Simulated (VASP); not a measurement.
OSZICAR of a VASP run on TiCo (CsCl type):

**OSZICAR**
```
       N       E                     dE             d eps       ncg     rms          rms(c)
DAV:   1     0.146325022162E+03    0.14633E+03   -0.10044E+04  5496   0.179E+03
DAV:   2    -0.883547486397E+01   -0.15516E+03   -0.15251E+03  5566   0.398E+02
DAV:   3    -0.175580273616E+02   -0.87226E+01   -0.86518E+01  8850   0.105E+02
DAV:   4    -0.178127999388E+02   -0.25477E+00   -0.25233E+00  6626   0.148E+01
DAV:   5    -0.178235337627E+02   -0.10734E-01   -0.10726E-01  8156   0.276E+00    0.132E+01
DAV:   6    -0.159633979995E+02    0.18601E+01   -0.12640E+01  7010   0.545E+01    0.627E+00
DAV:   7    -0.184836172852E+02   -0.25202E+01   -0.27750E+01  9162   0.501E+01    0.232E+01
DAV:   8    -0.155649217260E+02    0.29187E+01   -0.16640E+01  8316   0.400E+01    0.174E+00
DAV:   9    -0.155989424427E+02   -0.34021E-01   -0.28015E-01  7344   0.519E+00    0.189E+00
DAV:  10    -0.155834190461E+02    0.15523E-01   -0.86958E-02  8352   0.371E+00    0.484E-01
DAV:  11    -0.155819694135E+02    0.14496E-02   -0.65281E-03  6884   0.946E-01    0.290E-01
DAV:  12    -0.155814147543E+02    0.55466E-03   -0.21960E-03  8148   0.395E-01    0.715E-02
DAV:  13    -0.155813671669E+02    0.47587E-04   -0.13700E-04  6724   0.110E-01    0.375E-02
DAV:  14    -0.155813579068E+02    0.92601E-05   -0.58466E-05  8276   0.664E-02    0.404E-03
DAV:  15    -0.155813580723E+02   -0.16543E-06   -0.19590E-06  5890   0.188E-02    0.132E-03
DAV:  16    -0.155813582929E+02   -0.22062E-06   -0.10329E-07  4184   0.464E-03    0.472E-04
DAV:  17    -0.155813582606E+02    0.32254E-07   -0.18734E-08  3116   0.218E-03
   1 F= -.15581358E+02 E0= -.15580678E+02  d E =-.203933E-02
```

Problem. Which electronic solver shows in the log?

Solution. It is blocked Davidson (ALGO = Normal, or the opening steps of other solvers). The INCAR had ALGO = Normal.

Problem. How was spin treated?

Solution. Without spin polarisation: there is no mag entry.

Problem. Can the final energy be trusted as converged?

Solution. The run converged. It stopped with EDIFF = 1E-7, NELM = 100 (PBE GGA, plane waves, VASP's PBE PAW potentials (set 64)).

The compound is TiCo in the CsCl type structure. This cell was strained or had an atom moved on purpose. The run is not spin-polarised, so no magnetic state was tried. The electron count is odd and the run is not spin-polarised, which forces a metal.
